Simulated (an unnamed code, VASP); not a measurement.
**Si28C27 (start site: Si_i (6-fold void)) in two plane-wave programs**

Aim: how closely do two programs agree when they are given the same cell, functional and k mesh? Of the first pair: The structure shown is the start of the unnamed-code relaxation below; VASP solves that cell, so the two are compared at the walk's first step.

Method: plane waves, with VASP 6.6.1 beside it; r2SCAN, in the unnamed code.

## 1. The structure

The cell holds 55 atoms: 28 Si and 27 C. Cell: a = 9.242 Å, b = 9.242 Å, c = 9.242 Å, α = 60.0°, β = 60.0°, γ = 60.0°. It derives from SiC (SiC (F-43m)). Nearest the centre at fractional (0.208, 0.208, 0.708): Si28 at 0.05 Å, C31 at 1.76 Å, C40 at 1.79 Å, Si15 at 1.80 Å, Si12 at 1.82 Å, C34 at 1.85 Å, Si6 at 1.85 Å, Si4 at 2.80 Å. The cell carries charge +3.

As a file:

```xyz
55
Lattice="0.0000 6.5348 6.5348 6.5348 0.0000 6.5348 6.5348 6.5348 0.0000" Properties=species:S:1:pos:R:3 pbc="T T T"
Si    6.5410   13.0201    6.5339
Si    8.6698    2.1556    6.5454
Si    4.3660    4.3499    0.0486
Si    8.6799    6.5558    2.2093
Si    4.3274    8.7174    8.6728
Si    6.5331   10.8525    8.6817
Si   10.8761   13.0221   10.8924
Si    6.5825    8.7050   10.9041
Si    8.6979    4.3397    4.4011
Si    6.5514    2.2073    8.6759
Si    8.6722    4.3337    8.7305
Si   10.8881    6.5133    8.6681
Si    2.2012    2.1394    4.3351
Si    4.3966    4.3521    4.3861
Si    6.5480    6.5744    4.3290
Si    4.3395    2.1606    6.4913
Si    6.5181    4.3713    6.4901
Si    8.7596    6.5193    6.5448
Si   13.0398   10.9295   10.9038
Si    2.1579    6.4939    4.3767
Si    4.3678    8.6659    4.3447
Si    2.1557    4.3993    6.5222
Si    4.3687    6.4972    6.5654
Si    6.5238    8.6773    6.5018
Si   10.8919   10.8506    8.6843
Si    6.5827    6.5343    8.6987
Si    8.7473    8.7466    8.6986
Si    5.9851    5.9861    2.6733
C     1.0612    1.1295    1.0989
C     3.3060    3.2357    1.0863
C     5.4736    5.4683    1.1239
C     3.2879    1.1300    3.2876
C     5.4087    3.2360    3.2555
C     7.6717    5.4581    3.2757
C     5.4668    1.0460    5.4595
C     7.6592    3.2326    5.4529
C     9.8392    5.4661    5.4725
C     1.0754    3.2487    3.2231
C     3.2402    5.4043    3.2608
C     5.4860    7.6239    3.2378
C     3.2760    3.3103    5.4214
C     5.4108    5.4317    5.4787
C     7.6349    7.6545    5.4838
C     5.4237    3.3093    7.6401
C     7.5994    5.4796    7.6514
C     9.8112    7.6148    7.5756
C     1.0441    5.4653    5.4361
C     3.2213    7.6236    5.4650
C     5.4950    9.8108    5.4458
C     3.2970    5.4641    7.5881
C     5.4951    7.6175    7.6276
C     7.5864    9.7717    7.6115
C     5.4372    5.4391    9.8511
C     7.6022    7.6680    9.7928
C     9.8029    9.8514    9.8117
```

## 2. The unnamed code: relaxation, r2SCAN

The unnamed code runs on its default PAW (the set named soft_2) files.

The two programs are compared at the cell with which this relaxation starts, whose forces are those of its first step.

Input file input.yaml:

```yaml
crystal:
  lattice:
    - [0.0, 2.17828075, 2.17828075]
    - [2.17828075, 0.0, 2.17828075]
    - [2.17828075, 2.17828075, 0.0]
  atoms:
    - { symbol: Si, position: [0.0, 0.0, 0.0] }
    - { symbol: C, position: [0.25, 0.25, 0.25] }
  supercell: [3, 3, 3]
  defects:
    - { interstitial: { symbol: Si, position: [0.208333, 0.208333, 0.708333] } }
total_charge: 3
basis:
  ecutwfc: 500
  xc_grid: 2
hamiltonian:
  xc: r2scan
kpoints:
  mp_grid: { grid: [2, 2, 2], shift: [0.5, 0.5, 0.5] }
magnetization:
  spin_polarized: true
  initial_magnetization: 1
  spin_locking: { lock_magnetization: hard }
scf:
  occupations: { method: fixed }
  max_iter: 80
output:
  forces: true
  charged_corrections: { epsilon: 7.01, static_epsilon: 10.34 }
relax:
  f_tol: 0.02
  max_steps: 80
  random_displacement: { amplitude: 0.05, seed: 3416 }
checkpoint:
  write: "../qp3_M1.relax.run"
  compress: false
  write_wavefunctions: true
  write_every: 100000
```

Launch:

```bash
dft run input.yaml --threads 4 --pin off --max-ram 7536MiB --backend cpu --events-out ev --progress --plain --runs-dir out
```

Numbers of over 12 decimals in the logs are rounded to 6 here.

Output:

```text
Warning: This run holds its total moment fixed (magnetization.spin_locking.lock_magnetization: hard) and mixes its density by anderson or broyden (scf.mixing.algorithm, typed or taken by auto). Slabs with a fixed moment have converged under broyden above another state at the same moment, at the default mixing steps and at smaller ones, and under scf.lower_state_search: standard, light or off a state that such a mixer [...]
Engine: dft, aarch64-unknown-linux-gnu
Pseudopotentials: kind: paw
Pseudopotential: Si, paw, valence charge 4, recommended cutoff 500 eV (meta_gga), Si.paw
Pseudopotential: C, paw, valence charge 4, recommended cutoff 500 eV (meta_gga), C.paw
Functional definition: r2SCAN
  parameter k0 = 0.174
  parameter k1 = 0.065
  parameter a1 = 4.9479
  exchange = r2scan_x(k0 = k0, k1 = k1, a1 = a1)
  correlation = r2scan_c
Crystal: 55 atoms, lattice volume = 558.130 Å³
Basis set: ecut = 500 eV, 14163 PW (Γ), exchange–correlation on 144×144×144 points (8 copies of the dense FFT grid, shifted against one another)
Bands: 164, of which v1, the nominal top of the filled ones, is band 109 counted from 1 (108 counted from 0)
Symmetry: 1 space group operations
k-points: 4 of 8 (time reversal used)
Non-local potential: Si, projectors of the file, l = 0: 2, l = 1: 2, l = 2: 2
Non-local potential: C, projectors of the file, l = 0: 2, l = 1: 2, l = 2: 1
PAW form: soft (Blöchl's): semilocal exchange-correlation on the pseudo side does not see the compensation charge
PAW frozen core: Si, regenerated for the run's functional (the file was generated under x = pbe(κ = 0.804, μ = 0.219515), c = pbe(β = 0.066725))
PAW frozen core: C, regenerated for the run's functional (the file was generated under x = pbe(κ = 0.804, μ = 0.219515), c = pbe(β = 0.066725))
PAW one-centre angular grid: Si, 302 points (default); XC on 160 Gauss nodes
PAW one-centre angular grid: C, 302 points (default); XC on 239 of its mesh's 2573 points in the sphere
Initial density: superposition of atomic densities (chi_scale 0.1, normalization cell)
Starting moments: Σ|m| = 1 μB on 55 of 55 sites
Initial wavefunctions: pseudopotential atomic-orbital guess
Functional: x = r2scan, c = r2scan; τ floored in thin density (d = 2e-4 eV/Å³)
SCF iter   1: F=—  HF=-24759.312570 eV  |F-HF|=—  |Δ(HF+E_count)|=         —  Δρ=7.57e-2 (↑7.56e-2 ↓7.57e-2)  dr2=1.61e2  dr2_τ=4.07e0  dr2_m=7.95e-2  M=1.000 μB ∫|m|=1.003 μB  β_m=1.20  ethr=3.10e-3  ⟨swp⟩=5.0  Hψ=4576  notcnv=0  defer=424
preconditioner: auto → Resta (q_TF=auto, 2.331 Å⁻¹)  ε∞=3.9  [insulator: Δε(μ)=1.217 eV  Ē_g=13.615 eV  n_scr=112 (ndim 8)  ℏωp=23.2 eV  f_vac=0.000  ε∞_Penn≈3.9]
spin=Collinear: Resta preconditioning applied to the charge; magnetization (m = ρ↑ − ρ↓) channel mixes plain (no charge-response kernel on spin).
SCF iter   2: F=—  HF=-24729.144439 eV  |F-HF|=—  |Δ(HF+E_count)|=    3.02e1  Δρ=4.37e-2 (↑4.37e-2 ↓4.37e-2)  dr2=5.28e1  dr2_τ=3.61e-1  dr2_m=9.41e-4  M=1.000 μB ∫|m|=1.094 μB  β_m=1.20  ethr=3.10e-3  ⟨swp⟩=3.0  Hψ=2304  notcnv=0  defer=424  κ⁻¹=1.0e0(r=1)
SCF iter   3: F=—  HF=-24718.668148 eV  |F-HF|=—  |Δ(HF+E_count)|=    1.05e1  Δρ=1.64e-2 (↑1.64e-2 ↓1.64e-2)  dr2=4.72e0  dr2_τ=1.79e-2  dr2_m=1.11e-3  M=1.000 μB ∫|m|=1.142 μB  β_m=1.20  ethr=3.10e-3  ⟨swp⟩=3.0  Hψ=2067  notcnv=0  defer=427  κ⁻¹=7.3e-2(r=2)
SCF iter   4: F=—  HF=-24718.963173 eV  |F-HF|=—  |Δ(HF+E_count)|=   2.95e-1  Δρ=1.08e-2 (↑1.07e-2 ↓1.08e-2)  dr2=1.58e0  dr2_τ=8.21e-3  dr2_m=1.63e-4  M=1.000 μB ∫|m|=1.126 μB  β_m=1.20  ethr=2.17e-3  ⟨swp⟩=3.0  Hψ=1918  notcnv=0  defer=428  κ⁻¹=4.3e-3(r=3)
SCF iter   5: F=—  HF=-24719.196876 eV  |F-HF|=—  |Δ(HF+E_count)|=   2.34e-1  Δρ=1.94e-3 (↑1.84e-3 ↓1.94e-3)  dr2=8.74e-2  dr2_τ=5.33e-4  dr2_m=3.77e-4  M=1.000 μB ∫|m|=1.106 μB  β_m=1.20  ethr=7.28e-4  ⟨swp⟩=3.8  Hψ=1803  notcnv=0  defer=428  κ⁻¹=1.4e-4(r=4)
SCF iter   6: F=—  HF=-24719.196781 eV  |F-HF|=—  |Δ(HF+E_count)|=   9.54e-5  Δρ=7.77e-4 (↑7.77e-4 ↓7.63e-4)  dr2=1.18e-2  dr2_τ=1.78e-4  dr2_m=2.24e-4  M=1.000 μB ∫|m|=1.110 μB  β_m=1.20  ethr=4.03e-5  ⟨swp⟩=3.1  Hψ=1874  notcnv=0  defer=428  κ⁻¹=7.6e-5(r=5)
SCF iter   7: F=—  HF=-24719.199532 eV  |F-HF|=—  |Δ(HF+E_count)|=   2.75e-3  Δρ=4.03e-4 (↑3.97e-4 ↓4.03e-4)  dr2=2.13e-3  dr2_τ=1.60e-5  dr2_m=1.00e-5  M=1.000 μB ∫|m|=1.108 μB  β_m=1.20  ethr=5.42e-6  ⟨swp⟩=2.9  Hψ=1642  notcnv=0  defer=428  κ⁻¹=1.0e-5(r=6)
[...]
k-point 2 ↑: bands = [... 105 lower, 8.9546, 9.1814, 9.3847, 11.5124, 12.6261, 12.7513, 13.3331, 13.4336, ... 51 higher]
  k-point 3 ↓: bands = [... 105 lower, 8.9628, 9.1948, 9.3918, 11.6451, 12.7436, 12.8438, 13.4404, 13.5181, ... 51 higher]
--- Relaxed structure (10 steps of the walk, 10 accepted, 0 SCFs on fresh bases) ---
  F+E_penalty+E_count = -24731.24543759 eV   max|allowed force component| = 1.561e-2 eV/Å
  atoms:
    - { symbol: Si, position: [-0.014831, -0.014194, 0.013819] }
    - { symbol: C, position: [0.085914, 0.086525, 0.074411] }
    - { symbol: Si, position: [-0.00230637, -0.0017099, 0.337986] }
    - { symbol: C, position: [0.084461, 0.085082, 0.413587] }
    - { symbol: Si, position: [-0.00186286, -0.0012515, 0.662297] }
    - { symbol: C, position: [0.086135, 0.086744, 0.750337] }
    - { symbol: Si, position: [-0.014398, 0.348921, 0.012434] }
    - { symbol: C, position: [0.084695, 0.419116, 0.082673] }
    - { symbol: Si, position: [-0.00129426, 0.334803, 0.331648] }
    - { symbol: C, position: [0.084785, 0.419223, 0.410202] }
    - { symbol: Si, position: [-0.014841, 0.350270, 0.649364] }
    - { symbol: C, position: [0.085874, 0.410946, 0.750076] }
    - { symbol: Si, position: [-0.00130804, 0.668125, -0.00164546] }
    - { symbol: C, position: [0.084775, 0.746669, 0.082764] }
    - { symbol: Si, position: [-0.00132749, 0.668160, 0.331680] }
    - { symbol: C, position: [0.084558, 0.750000, 0.413522] }
    - { symbol: Si, position: [-0.00229812, 0.674472, 0.661858] }
    - { symbol: C, position: [0.084468, 0.750067, 0.748627] }
    - { symbol: Si, position: [0.348316, -0.013786, 0.012427] }
    - { symbol: C, position: [0.418498, 0.085296, 0.082682] }
    - { symbol: Si, position: [0.334196, -0.000687183, 0.331649] }
    - { symbol: C, position: [0.418611, 0.085411, 0.410193] }
    - { symbol: Si, position: [0.349662, -0.014226, 0.649365] }
    - { symbol: C, position: [0.410325, 0.086484, 0.750086] }
    - { symbol: Si, position: [0.334084, 0.334709, -0.00170614] }
    - { symbol: C, position: [0.416906, 0.417531, 0.081084] }
    - { symbol: Si, position: [0.334194, 0.334817, 0.329379] }
    - { symbol: C, position: [0.418505, 0.419129, 0.410207] }
    - { symbol: Si, position: [0.348301, 0.348907, 0.649766] }
    - { symbol: C, position: [0.418499, 0.419112, 0.748890] }
    - { symbol: Si, position: [0.334186, 0.665824, -0.00163535] }
    - { symbol: C, position: [0.418487, 0.746714, 0.082671] }
    - { symbol: Si, position: [0.334199, 0.668042, 0.331563] }
    - { symbol: C, position: [0.417167, 0.750876, 0.414419] }
    - { symbol: Si, position: [0.334177, 0.668113, 0.662879] }
    - { symbol: C, position: [0.418585, 0.746630, 0.748987] }
    - { symbol: Si, position: [0.667513, -0.000698542, -0.00162232] }
    - { symbol: C, position: [0.746054, 0.085391, 0.082768] }
    - { symbol: Si, position: [0.667551, -0.000709586, 0.331652] }
    - { symbol: C, position: [0.749386, 0.085185, 0.413506] }
    - { symbol: Si, position: [0.673839, -0.00168135, 0.661867] }
    - { symbol: C, position: [0.749443, 0.085084, 0.748634] }
    - { symbol: Si, position: [0.665210, 0.334787, -0.00162116] }
    - { symbol: C, position: [0.746083, 0.419105, 0.082679] }
    - { symbol: Si, position: [0.667412, 0.334828, 0.331557] }
    - { symbol: C, position: [0.750253, 0.417778, 0.414425] }
    - { symbol: Si, position: [0.667485, 0.334797, 0.662882] }
    - { symbol: C, position: [0.746020, 0.419203, 0.748982] }
    - { symbol: Si, position: [0.667401, 0.668029, -0.00159821] }
    - { symbol: C, position: [0.750258, 0.750883, 0.081334] }
    - { symbol: Si, position: [0.666945, 0.667574, 0.331115] }
    - { symbol: C, position: [0.750244, 0.750846, 0.414418] }
    - { symbol: Si, position: [0.667500, 0.668114, 0.662877] }
    - { symbol: C, position: [0.749368, 0.749987, 0.748744] }
    - { symbol: Si, position: [0.167119, 0.167732, 0.831093] }
```

Elapsed: 7.9 min, on 4 threads of Arm Neoverse V2, shared host; peak memory 3.3 GiB.

## 3. VASP: single point, r2SCAN, start cell, pair 1

The same cell, functional and mesh now go to VASP, with its own data sets.

Lines of VASP's logs that name or quote its potential files are left out.

Input file INCAR:

```
SYSTEM = Si28C27
PREC = Accurate
ENCUT = 580
EDIFF = 1E-06
NELM = 200
ISMEAR = 0
SIGMA = 0.01
LREAL = Auto
ALGO = Normal
METAGGA = R2SCAN
LASPH = .TRUE.
NELECT = 217
NBANDS = 147
ISPIN = 2
MAGMOM = 0.01 0.01 0 0.01 0 0.01 0 0 0.01 0.01 0 0.01 0 0 0.01 0 0 0 0 0 0.01 0 0 0 0 0 0 0.02 0 0 0.01 0 -0 0 -0 -0 0 0 -0 0 0 0 0 0 0 -0 -0 -0 0 0 0 -0 0 0 -0
LORBIT = 11
LWAVE = .FALSE.
LCHARG = .FALSE.
ISIF = 2
ISYM = 0
NUPDOWN = 1
GGA_COMPAT = .FALSE.
LMIXTAU = .TRUE.
```

Input file POSCAR:

```
Si28C27
1.0
    0.0000000000      6.5348422423      6.5348422423
    6.5348422423      0.0000000000      6.5348422423
    6.5348422423      6.5348422423      0.0000000000
Si C
28 27
Direct
    0.9956608746      0.0041917615      0.9967470523
    0.0023859030      0.9992324987      0.3274768419
    0.0024913379      0.0049529122      0.6631631399
    0.0065114808      0.3315653875      0.9966887494
    0.9994709130      0.3276858753      0.3345120538
    0.9947574863      0.3337727093      0.6659593053
    0.9976036147      0.6692181445      0.9951122003
    0.9967074951      0.6719075744      0.3353871323
    0.0032814105      0.6701971276      0.6608001142
    0.3314373813      0.9962035809      0.0063342003
    0.3360531010      0.9999458288      0.3271225105
    0.3284933164      0.9979558803      0.6682057253
    0.3269584668      0.3364220464      0.0004254120
    0.3321907277      0.3389999204      0.3338002540
    0.3332433928      0.3292019792      0.6728119573
    0.3299583861      0.6633771466      0.0006748441
    0.3323260026      0.6608303368      0.3366015458
    0.3293533218      0.6721750636      0.6682680068
    0.6728187670      0.9957456509      0.9996814766
    0.6666369039      0.0031145358      0.3270960370
    0.6612847472      0.0035690992      0.6648165845
    0.6706943087      0.3273639088      0.0025201067
    0.6651946350      0.3394850125      0.3290463519
    0.6622406233      0.3326989267      0.6656090291
    0.6612969892      0.6676236913      0.9991194126
    0.6618549216      0.6692705559      0.3380547560
    0.6655091797      0.6656022194      0.6729545010
    0.2046163397      0.2044660683      0.7114158732
    0.0893017732      0.0788612764      0.0835342277
    0.0777378368      0.0884892823      0.4174118363
    0.0855842390      0.0864003260      0.7512094888
    0.0864361340      0.4166540521      0.0864861735
    0.0828430098      0.4153312198      0.4123426244
    0.0812575852      0.4200068492      0.7539654849
    0.0794735329      0.7559773927      0.0805904688
    0.0785347956      0.7559075364      0.4161434047
    0.0841131246      0.7533233118      0.7523343055
    0.4128955834      0.0803236682      0.0842464867
    0.4150744424      0.0839189348      0.4119184366
    0.4113083989      0.0841517637      0.7553405755
    0.4174298933      0.4121821767      0.0891261760
    0.4207845267      0.4175945492      0.4104024857
    0.4210791015      0.4180833138      0.7502538421
    0.4227899309      0.7463451020      0.0836229062
    0.4232323287      0.7476302134      0.4152814099
    0.4115846872      0.7476852262      0.7536842998
    0.7542071893      0.0776607883      0.0821179732
    0.7549787458      0.0813040285      0.4116362569
    0.7468970664      0.0864586288      0.7544129326
    0.7463997323      0.4147742821      0.0897480732
    0.7459935251      0.4212234814      0.4196759307
    0.7495810638      0.4151789591      0.7457410323
    0.7538791783      0.7535930199      0.0784422150
    0.7543140014      0.7442433680      0.4190840266
    0.7544322138      0.7470158145      0.7530802302
```

Input file KPOINTS:

```
Points of the shifted mesh
8
Reciprocal
 0.2500000000  0.2500000000  0.2500000000 1
 0.2500000000  0.2500000000  0.7500000000 1
 0.2500000000  0.7500000000  0.2500000000 1
 0.2500000000  0.7500000000  0.7500000000 1
 0.7500000000  0.2500000000  0.2500000000 1
 0.7500000000  0.2500000000  0.7500000000 1
 0.7500000000  0.7500000000  0.2500000000 1
 0.7500000000  0.7500000000  0.7500000000 1
```

PAW data sets: Si and C (PBE family, release 64).

Launch:

```bash
export OMP_NUM_THREADS=3
mpirun -np 1 vasp_std
```

Output:

```text
[banner, memory and clock lines left out]
running    1 mpi-ranks, on    1 nodes
[...]
Offloading initialized ...    1 GPUs detected
[...]
|                                                                             |
|               ----> ADVICE to this user running VASP <----                  |
|                                                                             |
|     You enforced a specific xc type in the INCAR file but a different       |
|     [... a line on the potential file left out ...]
|     I HOPE YOU KNOW WHAT YOU ARE DOING!                                     |
|                                                                             |

 LDA part: xc-table for (None), standard interpolation
 POSCAR, INCAR and KPOINTS ok, starting setup
[...]
entering main loop
       N       E                     dE             d eps       ncg     rms          rms(c)
DAV:   1     0.597759330455E+03    0.59776E+03   -0.10955E+05  4704   0.150E+03
DAV:   2    -0.537213595507E+03   -0.11350E+04   -0.10755E+04  5760   0.255E+02
DAV:   3    -0.616938824419E+03   -0.79725E+02   -0.78742E+02  5688   0.632E+01
DAV:   4    -0.618742646765E+03   -0.18038E+01   -0.17961E+01  5736   0.103E+01
DAV:   5    -0.618784528902E+03   -0.41882E-01   -0.41824E-01  5712   0.155E+00BRMIX: very serious problems
 the old and the new charge density differ
 old charge density:   220.00000 new  217.00000
    0.492E+01
DAV:   6    -0.539731874778E+03    0.79053E+02   -0.11629E+02  5448   0.213E+01    0.281E+01
DAV:   7    -0.540363583576E+03   -0.63171E+00   -0.19451E+01  5856   0.907E+00    0.126E+01
DAV:   8    -0.540592704508E+03   -0.22912E+00   -0.11002E+00  5544   0.280E+00    0.289E+00
DAV:   9    -0.540612985558E+03   -0.20281E-01   -0.17620E-01  5472   0.110E+00    0.105E+00
[...]
DAV:  14    -0.540617779526E+03   -0.25409E-04   -0.15889E-04  5280   0.304E-02    0.156E-02
DAV:  15    -0.540617780193E+03   -0.66719E-06   -0.14362E-05  5816   0.965E-03    0.924E-03
DAV:  16    -0.540617780021E+03    0.17170E-06   -0.17616E-06  3408   0.372E-03
   1 F= -.54061778E+03 E0= -.54061778E+03  d E =-.336459E-26  mag=     1.0000
```

Parts of OUTCAR (step 3):

```text
  FREE ENERGIE OF THE ION-ELECTRON SYSTEM (eV)
  ---------------------------------------------------
  free  energy   TOTEN  =      -540.6177800213 eV

  energy  without entropy=     -540.6177800213  energy(sigma->0) =     -540.61778002

 magnetization (x)
# of ion       s       p       d       tot
------------------------------------------
    1        0.002   0.007   0.000   0.009
    2        0.001   0.003   0.000   0.004
    3       -0.000  -0.001   0.000  -0.001
    4        0.001   0.005   0.000   0.006
    5        0.000   0.003   0.000   0.003
    6       -0.000  -0.001   0.000  -0.001
    7        0.000   0.000   0.000   0.000
    8        0.001   0.003   0.000   0.003
    9       -0.000  -0.001   0.000  -0.001
   10        0.001   0.007   0.000   0.008
   11        0.001   0.003   0.000   0.004
   12       -0.000   0.001   0.000   0.001
   13        0.000   0.001   0.000   0.001
[...]
--------------------------------------------------
tot          0.105   0.404   0.000   0.509
```

The run ends at a pressure of -0.67 GPa, with forces up to 18 eV/Å.

## 4. Side by side

Known differences besides the potentials themselves: VASP starts from the moments at which the unnamed code ended; VASP keeps PBE cores, the unnamed code makes them for the functional; fixed occupations in the unnamed code, narrow Gaussian smearing in VASP; the cutoff is 500 eV in the unnamed code and 580 eV in VASP (PREC = Accurate, projectors in real space). Total energies have different zeros and are not compared.

Forces on 7 of the 55 atoms, those with the largest forces and the largest differences (eV/Å; atoms numbered as in POSCAR):

```
atom         unnamed x, y, z            VASP x, y, z
 Si1    0.922, 2.854, -2.456    0.915, 2.840, -2.441
 Si4    3.997, 1.359, -1.994    3.983, 1.347, -1.983
 Si6  3.909, -15.497, -2.469  3.879, -15.390, -2.450
Si12  -17.602, 4.721, -3.136  -17.459, 4.682, -3.106
Si15    3.673, 3.020, 15.813    3.641, 2.990, 15.718
Si21    -1.998, 2.025, 2.010    -1.980, 2.012, 1.994
Si28    6.085, 3.034, -0.145    6.013, 3.007, -0.134
```

The forces differ by 20 meV/Å r.m.s., which is 0.8 % of the r.m.s. force of 2.605 eV/Å (both taken over all components). Moments aren't recorded for both runs of this pair, so they may hold unlike magnetic states. The cell carries a charge of +3 e against a uniform background, so its pressure also hangs on how the neutralising background is counted, and in a defect's cell a gap may be the spacing between its levels.

## 5. The unnamed code: relaxation, r2SCAN

This run makes the geometry at which the two programs are then compared.

The structure compared here is the end of the unnamed-code relaxation.

This is the run of step 2 again, met here at its other cell.

[end of part 1 of 2]

[Lines on the potential files, build, host, timing and source positions are cut from VASP's logs without a mark.]

[Logs are printed without paths, hosts, clocks, repeated set-up lines and the standing remarks that a program may print on its own settings, such as how far it seeks lower states.]

[Hosts, paths, dates, database ids (printed as entryN), source tags and the programs' standing remarks are cut or masked in the printed files.]

[VASP runs that did not converge can be left out without a line of their own.]
